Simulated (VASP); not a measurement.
# Zr3TiO8 (Pmm2) in VASP: single point with PBE

Aim: the single point of Zr3TiO8 with PBE.

Everything below comes from runs of VASP 6.6.1. Logs are shortened: lines on timing, memory, paths and dates and some standing lists are left out, and cuts for length are marked.

## Step 1: The cell of the first run

It takes space group Pmm2 (No. 25, orthorhombic). Conventional cell: a = 3.549 Å, b = 7.100 Å, c = 5.243 Å, α = 90.00°, β = 90.00°, γ = 90.00°. Within 2.7 Å of Zr (site symmetry mm2) lie 8 O at 2.05 to 2.38 Å. Zr (site symmetry m) has 8 O at 1.99 to 2.54 Å within 2.6 Å. Within 2.5 Å of O (site symmetry m) lie 1 Ti at 1.91 Å and 3 Zr at 2.11 to 2.44 Å. O (site symmetry mm2) has 4 Zr at 2.08 to 2.37 Å and 6 O at 2.61 to 2.64 Å within 2.8 Å. O (site symmetry mm2) has 4 Zr at 2.05 to 2.36 Å and 6 O at 2.57 to 2.64 Å within 2.7 Å. Within 2.7 Å of O (site symmetry m) lie 3 Zr at 2.04 to 2.38 Å and 1 Ti at 2.43 Å and 6 O at 2.56 to 2.68 Å. O (site symmetry mm2) has 2 Zr at 1.99 Å and 2 Ti at 2.44 Å and 5 O at 2.52 to 2.57 Å within 2.6 Å. Within 2.6 Å of O (site symmetry mm2) lie 2 Ti at 1.97 Å and 1 O at 2.52 Å and 2 Zr at 2.54 Å.

## Step 2: Single point, PBE

Input file INCAR:

```
SYSTEM = Zr3TiO8
ALGO = Normal
EDIFF = 1E-6
ENCUT = 600
GGA = PE
GGA_COMPAT = .False.
ISIF = 2
ISMEAR = -1
LASPH = .True.
LCHARG = .False.
LREAL = .False.
LWAVE = .False.
NBANDS = 60
NELM = 120
PREC = Accurate
SIGMA = 0.02
```

Input file KPOINTS:

```
k-points
0
Gamma
  8 4 6
  0 0 0
```

Input file POSCAR:

```
Zr3TiO8
1.0
    3.5488831212      0.0000000000      0.0000000000
    0.0000000000      7.1003567814      0.0000000000
    0.0000000000      0.0000000000      5.2434077431
Zr O Ti
3 8 1
Direct
    0.5000000000      0.0000000000      0.5082250858
    0.0000000000      0.7498922349      0.0003930475
    0.0000000000      0.2501077651      0.0003930475
    0.5000000000      0.7376363658      0.3205774491
    0.0000000000      0.0000000000      0.2075834043
    0.0000000000      0.0000000000      0.7046009127
    0.5000000000      0.7491839131      0.8089521293
    0.5000000000      0.2623636342      0.3205774491
    0.0000000000      0.5000000000      0.1732599159
    0.0000000000      0.5000000000      0.6547031904
    0.5000000000      0.2508160869      0.8089521293
    0.5000000000      0.5000000000      0.4917822391
```

Potentials or basis: VASP PAW PBE potentials, release 64 (Zr_sv, O, Ti_sv).

Command:

```console
$ cat potpaw_PBE.64/Zr_sv/POTCAR potpaw_PBE.64/O/POTCAR potpaw_PBE.64/Ti_sv/POTCAR > POTCAR
$ mpirun -np 1 vasp_std > vasp.out
```

OUTCAR:

```text
SYSTEM = Zr3TiO8
   EDIFF = 1E-6
   ENCUT = 600
   GGA = PE
   ISIF = 2
   ISMEAR = -1
   LASPH = .True.
   LREAL = .False.
   NELM = 120
   PREC = Accurate

 ion  position               nearest neighbor table
   1  0.500  0.000  0.508-   6 2.05   6 2.05   8 2.11   4 2.11   5 2.37   5 2.37   7 2.38  11 2.38
                             2 3.60   3 3.60   2 3.60   3 3.60   2 3.66   3 3.66   2 3.66   3 3.66
   2  0.000  0.750  0.000-   9 1.99   7 2.04   7 2.04   5 2.08   6 2.36   4 2.44   4 2.44  10 2.54
                             3 3.55   3 3.55   1 3.60   1 3.60   1 3.66   1 3.66
   3  0.000  0.250  0.000-   9 1.99  11 2.04  11 2.04   5 2.08   6 2.36   8 2.44   8 2.44  10 2.54
                             2 3.55   2 3.55   1 3.60   1 3.60   1 3.66   1 3.66
   4  0.500  0.738  0.321-  12 1.91   1 2.11   2 2.44   2 2.44
   5  0.000  0.000  0.208-   2 2.08   3 2.08   1 2.37   1 2.37
   6  0.000  0.000  0.705-   1 2.05   1 2.05   3 2.36   2 2.36
   7  0.500  0.749  0.809-   2 2.04   2 2.04   1 2.38  12 2.43
   8  0.500  0.262  0.321-  12 1.91   1 2.11   3 2.44   3 2.44
   9  0.000  0.500  0.173-   2 1.99   3 1.99  12 2.44  12 2.44
  10  0.000  0.500  0.655-  12 1.97  12 1.97   2 2.54   3 2.54
  11  0.500  0.251  0.809-   3 2.04   3 2.04   1 2.38  12 2.43
  12  0.500  0.500  0.492-   4 1.91   8 1.91  10 1.97  10 1.97  11 2.43   7 2.43   9 2.44   9 2.44

  LATTYP: Found a simple orthorhombic cell.
 ALAT       =     3.5488831212
 B/A-ratio  =     1.4774811015
 C/A-ratio  =     2.0007299590

  Lattice vectors:

 A1 = (  -3.5488831212,   0.0000000000,   0.0000000000)
 A2 = (   0.0000000000,   0.0000000000,   5.2434077431)
 A3 = (   0.0000000000,   7.1003567814,   0.0000000000)

Analysis of symmetry for initial positions (statically):
=====================================================================
 Subroutine PRICEL returns:
 Original cell was already a primitive cell.

 Routine SETGRP: Setting up the symmetry group for a
 simple orthorhombic supercell.

 Subroutine GETGRP returns: Found  4 space group operations
 (whereof  4 operations were pure point group operations)
 out of a pool of  8 trial point group operations.

The static configuration has the point symmetry C_2v.

Analysis of symmetry for dynamics (positions and initial velocities):
=====================================================================
 Subroutine PRICEL returns:
 Original cell was already a primitive cell.

 Routine SETGRP: Setting up the symmetry group for a
 simple orthorhombic supercell.

 Subroutine GETGRP returns: Found  4 space group operations
 (whereof  4 operations were pure point group operations)
 out of a pool of  8 trial point group operations.

The dynamic configuration has the point symmetry C_2v.

 Subroutine INISYM returns: Found  4 space group operations
 (whereof  4 operations are pure point group operations),
 and found     1 'primitive' translations

----------------------------------------------------------------------------------------

                                     Primitive cell

  volume of cell :     132.1252

  direct lattice vectors                    reciprocal lattice vectors
     3.548883121  0.000000000  0.000000000     0.281778792  0.000000000  0.000000000
     0.000000000  7.100356781  0.000000000     0.000000000  0.140837993  0.000000000
     0.000000000  0.000000000  5.243407743     0.000000000  0.000000000  0.190715666

  length of vectors
     3.548883121  7.100356781  5.243407743     0.281778792  0.140837993  0.190715666

  position of ions in fractional coordinates (direct lattice)
     0.500000000  0.000000000  0.508225086
     0.000000000  0.749892235  0.000393047
     0.000000000  0.250107765  0.000393047
     0.500000000  0.737636366  0.320577449
     0.000000000  0.000000000  0.207583404
     0.000000000  0.000000000  0.704600913
     0.500000000  0.749183913  0.808952129
     0.500000000  0.262363634  0.320577449
     0.000000000  0.500000000  0.173259916
     0.000000000  0.500000000  0.654703190
     0.500000000  0.250816087  0.808952129
     0.500000000  0.500000000  0.491782239

  ion indices of the primitive-cell ions
   primitive index   ion index
                 1           1
                 2           2
                 3           3
                 4           4
                 5           5
                 6           6
                 7           7
                 8           8
                 9           9
                10          10
                11          11
                12          12

----------------------------------------------------------------------------------------

 KPOINTS: k-points

Automatic generation of k-mesh.
 Grid dimensions read from file:
 generate k-points for:    8    4    6

 Generating k-lattice:

  Cartesian coordinates                     Fractional coordinates (reciprocal lattice)
     0.035222349  0.000000000  0.000000000     0.125000000  0.000000000  0.000000000
     0.000000000  0.035209498  0.000000000     0.000000000  0.250000000  0.000000000
     0.000000000  0.000000000  0.031785944     0.000000000  0.000000000  0.166666667

  Length of vectors
     0.035222349  0.035209498  0.031785944

  Shift w.r.t. Gamma in fractional coordinates (k-lattice)
     0.000000000  0.000000000  0.000000000

 Subroutine IBZKPT returns following result:
 ===========================================

 Found     60 irreducible k-points:

 Following reciprocal coordinates:
            Coordinates               Weight
  0.000000  0.000000  0.000000      1.000000
  0.125000  0.000000  0.000000      2.000000
  0.250000  0.000000  0.000000      2.000000
  0.375000  0.000000  0.000000      2.000000
  0.500000  0.000000  0.000000      1.000000
  0.000000  0.250000  0.000000      2.000000
[... 16 lines left out ...]
  0.250000  0.250000  0.166667      8.000000
  0.375000  0.250000  0.166667      8.000000
 [... further k-points ...]
   k-points           NKPTS =     60   k-points in BZ     NKDIM =     60   number of bands    NBANDS=     60
   number of dos      NEDOS =    301   number of ions     NIONS =     12
   total plane-waves  NPLWV =  70560
   dimension x,y,z NGX =    28 NGY =   60 NGZ =   42
   dimension x,y,z NGXF=    56 NGYF=  120 NGZF=   84
   ions per type =               3   8   1
   NGX,Y,Z   is equivalent  to a cutoff of  13.12, 14.05, 13.32 a.u.
   NGXF,Y,Z  is equivalent  to a cutoff of  26.23, 28.10, 26.63 a.u.
 SYSTEM =  Zr3TiO8
   PREC   = accura    normal or accurate (medium, high low for compatibility)
   ISTART =      0    job   : 0-new  1-cont  2-samecut
   ICHARG =      2    charge: 1-file 2-atom 10-const
   ISPIN  =      1    spin polarized calculation?
   LNONCOLLINEAR =      F non collinear calculations
   LSORBIT =      F    spin-orbit coupling
   LASPH  =      T    aspherical Exc in radial PAW
   ENCUT  =  600.0 eV  44.10 Ry    6.64 a.u.   7.09 14.18 10.47*2*pi/ulx,y,z
   NELM   =    120;   NELMIN=  2; NELMDL= -5     # of ELM steps
   EDIFF  = 0.1E-05   stopping-criterion for ELM
   LREAL  =      F    real-space projection
   EDIFFG = 0.1E-04   stopping-criterion for IOM
   NSW    =      0    number of steps for IOM
   IBRION =     -1    ionic relax: 0-MD 1-quasi-New 2-CG
   NFREE  =      0    steps in history (QN), initial steepest desc. (CG)
   ISIF   =      2    stress and relaxation
   ISYM   =      2    0-nonsym 1-usesym 2-fastsym
   POTIM  = 0.5000    time-step for ionic-motion
   TEBEG  =    0.0;   TEEND  =   0.0 temperature during run
   PSTRESS=    0.0 pullay stress
   NELECT =      96.0000    total number of electrons
   NUPDOWN=      -1.0000    fix difference up-down
   EMIN   =  10.00;   EMAX   =-10.00  energy-range for DOS
   EFERMI =   0.00;   METHOD = LEGACY
   ISMEAR =    -1;   SIGMA  =   0.02  broadening in eV -4-tet -1-fermi 0-gaus
   EFERMI_NEDOS =   21; number of points for ismear=-14 and -15
   IALGO  =     38    algorithm
   IMIX   =      4    mixing-type and parameters
     AMIX     =   0.40;   BMIX     =  1.00
     AMIX_MAG =   1.60;   BMIX_MAG =  1.00
  volume/ion in A,a.u.               =      11.01        74.30
  Fermi-wavevector in a.u.,A,eV,Ry     =   1.471759  2.781221 29.471239  2.166075
  Thomas-Fermi vector in A             =   2.586856
   LORBIT       =      0    0 simple, 1 ext, 2 COOP (PROOUT), +10 PAW based schemes
   GGA     = PE    functional components
   LHFCALC =     F    Hartree Fock is set to
   AEXX    =    0.0000 exact exchange contribution
   IVDW    =     0    specifies the selected vdW correction
   LEPSILON=     F    determine dielectric tensor
   LRPA    =     F    only Hartree local field effects (RPA)
 non-spin polarized calculation
  energy-cutoff  :      600.00
  volume of cell :      132.13
 maximum number of plane-waves:      4446
   NGX = 15   NGY = 29   NGZ = 21

 number of electron      96.0000018 magnetization

 Free energy of the ion-electron system (eV)
  ---------------------------------------------------
  ext. energy  EPLUGINS =         0.00000000
  ---------------------------------------------------
  free energy    TOTEN  =      -112.19783283 eV

  energy without entropy =     -112.19783283  energy(sigma->0) =     -112.19783283

 E-fermi :   6.5907     XC(G=0): -11.6212

 val. band max:        6.1907252821   @ k =   0.2500   0.5000   0.0000
 cond. band min:       8.8751644997   @ k =   0.5000   0.0000   0.0000
 fundamental gap:      2.6844392176
 Fermi energy:         6.5907353943

 k-point     1 :       0.0000    0.0000    0.0000
  band No.  band energies     occupation
      1     -50.5466      2.00000
      2     -41.5683      2.00000
      3     -41.2688      2.00000
      4     -41.2492      2.00000
      5     -26.8231      2.00000
      6     -26.7746      2.00000
[... 52 lines left out ...]
     59      11.6974      0.00000
     60      12.6558      0.00000

 k-point     2 :       0.1250    0.0000    0.0000
  band No.  band energies     occupation
      1     -50.5459      2.00000
      2     -41.5652      2.00000
      3     -41.2660      2.00000
      4     -41.2462      2.00000
      5     -26.8212      2.00000
      6     -26.7739      2.00000
[... 52 lines left out ...]
     59      11.6564      0.00000
     60      12.7445      0.00000

 k-point     3 :       0.2500    0.0000    0.0000
  band No.  band energies     occupation
      1     -50.5443      2.00000
      2     -41.5576      2.00000
      3     -41.2592      2.00000
      4     -41.2390      2.00000
      5     -26.8167      2.00000
      6     -26.7721      2.00000
[... 1312 lines left out ...]
     59      11.6897      0.00000
     60      12.9012      0.00000

 k-point    24 :       0.3750    0.2500    0.1667
  band No.  band energies     occupation
      1     -50.5427      2.00000
      2     -41.5499      2.00000
      3     -41.2494      2.00000
      4     -41.2348      2.00000
      5     -26.8115      2.00000
      6     -26.7698      2.00000
[... 52 lines left out ...]
     59      11.6456      0.00000
     60      12.5382      0.00000

 [... further k-points ...]
[... 5 lines left out ...]
  --------------------------------------------------------------------------------------
  -------------------------------------------------------------------------------------
  Total        3.7639523      3.8290982      3.4327458      0.0000000      0.0000000      0.0000000
  in kB       45.6424758     46.4324485     41.6261964      0.0000000      0.0000000      0.0000000
  external PRESSURE =      44.5670402 kB  Pullay stress =       0.0000000 kB

 VOLUME and BASIS-vectors are now :
 -----------------------------------------------------------------------------
  energy-cutoff  :      600.00
  volume of cell :      132.13
      direct lattice vectors                 reciprocal lattice vectors
     3.548883121  0.000000000  0.000000000     0.281778792  0.000000000  0.000000000
     0.000000000  7.100356781  0.000000000     0.000000000  0.140837993  0.000000000
     0.000000000  0.000000000  5.243407743     0.000000000  0.000000000  0.190715666

 POSITION                                       TOTAL-FORCE (eV/Angst)
 -----------------------------------------------------------------------------------
      1.77444      0.00000      2.66483         0.000000      0.000000     -0.037207
      0.00000      5.32450      0.00206         0.000000      0.057124      0.002390
      0.00000      1.77585      0.00206         0.000000     -0.057124      0.002390
      1.77444      5.23748      1.68092         0.000000      0.113183     -0.079728
      0.00000      0.00000      1.08844         0.000000      0.000000      0.039556
      0.00000      0.00000      3.69451         0.000000      0.000000      0.046357
      1.77444      5.31947      4.24167         0.000000     -0.001377     -0.058686
      1.77444      1.86288      1.68092         0.000000     -0.113183     -0.079728
      0.00000      3.55018      0.90847         0.000000      0.000000      0.075037
      0.00000      3.55018      3.43288         0.000000      0.000000      0.097557
      1.77444      1.78088      4.24167         0.000000      0.001377     -0.058686
      1.77444      3.55018      2.57861         0.000000      0.000000      0.050746
 -----------------------------------------------------------------------------------
    total drift:                                0.000000     -0.000000      0.000556

  FREE ENERGIE OF THE ION-ELECTRON SYSTEM (eV)
  ---------------------------------------------------
  free  energy   TOTEN  =      -112.1978328316 eV

  energy  without entropy=     -112.1978328316  energy(sigma->0) =     -112.19783283
```

Wall time 13 min (1 thread of Intel Xeon 6975P-C, shared host); peak memory 0.57 GiB.

Results:

```
Free energy            : -112.1978 eV
Pressure               : 4.5 GPa
Largest force          : 0.138 eV/Å
Band gap on the k mesh : 2.68 eV, indirect (least direct gap 2.83 eV)
```

Forces on the atoms (eV/Å):
```
Zr   0.000  0.000 -0.037
Zr   0.000  0.057  0.002
Zr   0.000 -0.057  0.002
O    0.000  0.113 -0.080
O    0.000  0.000  0.040
O    0.000  0.000  0.046
O    0.000 -0.001 -0.059
O    0.000 -0.113 -0.080
O    0.000  0.000  0.075
O    0.000  0.000  0.098
O    0.000  0.001 -0.059
Ti   0.000  0.000  0.051
```

Levels at points of the mesh, in eV from the valence-band top:
```csv
k point,band 44,band 45,band 46,band 47,band 48,band 49,band 50,band 51,band 52,band 53
"(0.00, 0.00, 0.00)",-0.61,-0.42,-0.29,-0.23,-0.17,2.79,3.00,4.02,4.10,4.35
"(0.50, 0.00, 0.00)",-1.07,-0.96,-0.89,-0.33,-0.15,2.68,3.31,3.62,4.15,4.28
"(0.00, 0.50, 0.00)",-1.04,-0.68,-0.55,-0.35,-0.14,3.04,3.23,4.13,4.37,4.57
"(0.50, 0.50, 0.00)",-0.80,-0.65,-0.55,-0.38,-0.11,2.77,3.26,3.49,4.26,4.61
"(0.00, 0.00, 0.50)",-0.99,-0.94,-0.91,-0.23,-0.19,2.77,2.93,3.96,4.34,4.46
"(0.50, 0.00, 0.50)",-1.49,-1.02,-0.94,-0.35,-0.30,2.69,3.30,3.48,3.85,4.40
"(0.00, 0.50, 0.50)",-1.22,-1.17,-0.84,-0.55,-0.45,2.88,3.19,3.98,4.15,4.66
"(0.50, 0.50, 0.50)",-1.33,-1.16,-0.81,-0.71,-0.71,2.80,3.24,3.67,3.95,4.64
```

A k mesh can miss the band edges. PBE gaps usually lie below the measured ones, often by a third to a half.
